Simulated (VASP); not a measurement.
These are PBE GGA with D3 dispersion (Becke-Johnson damping), VASP's PBE PAW potentials (set 64) (plane waves; VASP) values and carry that method's errors.

The input files of a VASP run:

KPOINTS:
```
k-points along high-symmetry lines
8
Line-mode
Reciprocal
  0.000000   0.000000   0.000000 ! GAMMA
  0.500000   0.500000   0.000000 ! Y

  0.500000   0.500000   0.000000 ! Y
  0.500000   0.500000   0.000000 ! C_0

  0.500000  -0.500000   0.000000 ! SIGMA_0
  0.000000   0.000000   0.000000 ! GAMMA

  0.000000   0.000000   0.000000 ! GAMMA
  0.000000   0.000000   0.500000 ! Z

  0.000000   0.000000   0.500000 ! Z
  0.500000  -0.500000   0.500000 ! A_0

  0.500000   0.500000   0.500000 ! E_0
  0.500000   0.500000   0.500000 ! T

  0.500000   0.500000   0.500000 ! T
  0.500000   0.500000   0.000000 ! Y

  0.000000   0.000000   0.000000 ! GAMMA
  0.500000   0.000000   0.000000 ! S

  0.500000   0.000000   0.000000 ! S
  0.500000   0.000000   0.500000 ! R

  0.500000   0.000000   0.500000 ! R
  0.000000   0.000000   0.500000 ! Z

  0.000000   0.000000   0.500000 ! Z
  0.500000   0.500000   0.500000 ! T
```

### INCAR
```
SYSTEM = MnO2
PREC = Accurate; ENCUT = 520; LREAL = .FALSE.
LASPH = .TRUE.; ICHARG = 11
EDIFF = 1E-7; NELM = 100; ALGO = Normal
LMAXMIX = 4
ISMEAR = 0; SIGMA = 0.05
GGA = PE; IVDW = 12
MAGMOM = 2.5 -2.5 -0.0 2*0.0 -0.0
ISPIN = 2
LWAVE = .FALSE.; LCHARG = .FALSE.; LORBIT = 11
```

POSCAR:
```
MnO2
1
    4.4065649055    -0.0000000000     0.0000000000
    0.0000000000     4.4065649055     0.0000000000
    0.0000000000     0.0000000000     2.8665891342
Mn O
2 4
Direct
  0.0000000000   0.0000000000   0.0000000000
  0.5000000000   0.5000000000   0.5000000000
  0.3040834931   0.3040834931   1.0000000000
  0.8040834931   0.1959165069   0.5000000000
  0.1959165069   0.8040834931   0.5000000000
  0.6959165069   0.6959165069   0.0000000000
```

POTCAR, in this order: Mn_pv O (PBE.64 set). Program: vasp_std. Read from the step before: CHGCAR.

The resulting files:

OUTCAR:
```
 ion  position               nearest neighbor table
   1  0.000  0.000  0.000-   4 1.88   5 1.88   4 1.88   5 1.88   3 1.89   6 1.89
   2  0.500  0.500  0.500-   3 1.88   6 1.88   3 1.88   6 1.88   5 1.89   4 1.89
   3  0.304  0.304  0.000-   2 1.88   2 1.88   1 1.89
   4  0.804  0.196  0.500-   1 1.88   1 1.88   2 1.89
   5  0.196  0.804  0.500-   1 1.88   1 1.88   2 1.89
   6  0.696  0.696  0.000-   2 1.88   2 1.88   1 1.89
  LATTYP: Found a simple tetragonal cell.
 ALAT       =     4.4065649055
 C/A-ratio  =     0.6505269287
 Subroutine PRICEL returns:
 Original cell was already a primitive cell.
 Subroutine GETGRP returns: Found 16 space group operations
The static configuration has the point symmetry D_2h.
 The point group associated with its full space group is D_4h.
The dynamic configuration has the point symmetry D_2h.
The overall configuration has the point symmetry D_2h.
 Subroutine INISYM returns: Found 16 space group operations
   k-points           NKPTS =     88   k-points in BZ     NKDIM =     88   number of bands    NBANDS=     30
   number of dos      NEDOS =    301   number of ions     NIONS =      6
   total plane-waves  NPLWV =  31104
   dimension x,y,z NGX =    36 NGY =   36 NGZ =   24
   dimension x,y,z NGXF=    72 NGYF=   72 NGZF=   48
   ions per type =               2   4
   PREC   = accura    normal or accurate (medium, high low for compatibility)
   ISTART =      0    job   : 0-new  1-cont  2-samecut
   ICHARG =     11    charge: 1-file 2-atom 10-const
   ISPIN  =      2    spin polarized calculation?
   LNONCOLLINEAR =      F non collinear calculations
   LSORBIT =      F    spin-orbit coupling
   INIWAV =      1    electr: 0-lowe 1-rand  2-diag
   ENCUT  =  520.0 eV  38.22 Ry    6.18 a.u.   8.19  8.19  5.33*2*pi/ulx,y,z
   NELM   =    100;   NELMIN=  2; NELMDL= -5     # of ELM steps
   EDIFF  = 0.1E-06   stopping-criterion for ELM
   LREAL  =      F    real-space projection
   NLSPLINE    = F    spline interpolate recip. space projectors
   LMAXMIX     =    4 max onsite mixed and CHGCAR
   VOSKOWN=      0    Vosko Wilk Nusair interpolation
   EDIFFG = 0.1E-05   stopping-criterion for IOM
   NSW    =      0    number of steps for IOM
...
```

### OSZICAR
```
       N       E                     dE             d eps       ncg     rms          rms(c)
DAV:   1     0.581808681220E+03    0.58181E+03   -0.29752E+04 10728   0.206E+03
DAV:   2     0.772001785432E+01   -0.57409E+03   -0.54840E+03 11750   0.567E+02
DAV:   3    -0.450016594840E+02   -0.52722E+02   -0.50072E+02 13044   0.168E+02
DAV:   4    -0.472979746508E+02   -0.22963E+01   -0.18372E+01 12286   0.300E+01
DAV:   5    -0.473534538246E+02   -0.55479E-01   -0.55357E-01 11738   0.472E+00
DAV:   6    -0.473546654967E+02   -0.12117E-02   -0.12116E-02 11440   0.716E-01
DAV:   7    -0.473547051401E+02   -0.39643E-04   -0.39644E-04 12978   0.128E-01
DAV:   8    -0.473547061845E+02   -0.10444E-05   -0.10442E-05 11572   0.215E-02
DAV:   9    -0.473547062316E+02   -0.47135E-07   -0.47313E-07  9472   0.444E-03
   1 F= -.48323670E+02 E0= -.48321777E+02  d E =-.378601E-02  mag=     0.0000
```

**OUTCAR**
```



 magnetization (x)

# of ion       s       p       d       tot
------------------------------------------
    1        0.016   0.021   2.382   2.419
    2       -0.016  -0.021  -2.382  -2.419
    3       -0.001   0.007   0.000   0.006
    4        0.001  -0.007   0.000  -0.006
    5        0.001  -0.007   0.000  -0.006
    6       -0.001   0.007   0.000   0.006
--------------------------------------------------
tot          0.000   0.000  -0.000  -0.000
```
(Selected blocks of OUTCAR.)

OUTCAR:
```
 val. band max:        5.2711290880   @ k =   0.0714   0.0714   0.5000

 cond. band min:       5.2902521319   @ k =   0.1429  -0.1429   0.0000



 spin component 1

 k-point     1 :       0.0000    0.0000    0.0000
  band No.  band energies     occupation
      1     -45.2638      1.00000
      2     -45.1704      1.00000
      3     -45.0898      1.00000
      4     -42.4401      1.00000
      5     -42.3937      1.00000
      6     -42.3673      1.00000
      7     -14.5643      1.00000
      8     -12.7055      1.00000
      9     -12.3896      1.00000
     10     -12.2897      1.00000
     11      -2.4169      1.00000
     12      -1.5717      1.00000
     13      -0.9572      1.00000
     14      -0.3130      1.00000
     15       0.1206      1.00000
     16       1.3571      1.00000
     17       1.4352      1.00000
     18       1.9207      1.00000
     19       3.0159      1.00000
     20       3.0711      1.00000
     21       3.7161      1.00000
     22       3.7565      1.00000
     23       4.2151      1.00000
     24       4.2803      1.00000
     25       4.9096      1.00000
     26       5.1301      0.99999
     27       5.6935      0.00000
     28       6.4850      0.00000
     29       7.3048      0.00000
     30       8.5031      0.00000

 k-point     2 :       0.0714    0.0714    0.0000
  band No.  band energies     occupation
      1     -45.2638      1.00000
      2     -45.1705      1.00000
      3     -45.0899      1.00000
      4     -42.4401      1.00000
      5     -42.3937      1.00000
      6     -42.3674      1.00000
      7     -14.5257      1.00000
      8     -12.7436      1.00000
      9     -12.4001      1.00000
     10     -12.3022      1.00000
     11      -2.3615      1.00000
     12      -1.5041      1.00000
     13      -0.8934      1.00000
     14      -0.3160      1.00000
     15       0.1482      1.00000
     16       1.2089      1.00000
     17       1.4573      1.00000
...
```

The density is held fixed in this step, so its total energy and stress have no physical meaning.

The run gives a metal: bands cross the Fermi level. The "val. band max" and "cond. band min" lines are only the nearest sampled levels below and above it, and their difference isn't a band gap.

The compound is MnO2 in the rutile structure. It was relaxed first. The run has collinear antiferromagnetic order, with opposite moments on the two Mn atoms. The k-path's labels are those of the C-centred orthorhombic lattice to which this order lowers the symmetry: in the usual tetragonal labels, Y is M, S is X and T is A. As a = b here, the segments Y–C_0 and E_0–T have zero length and only repeat one point.
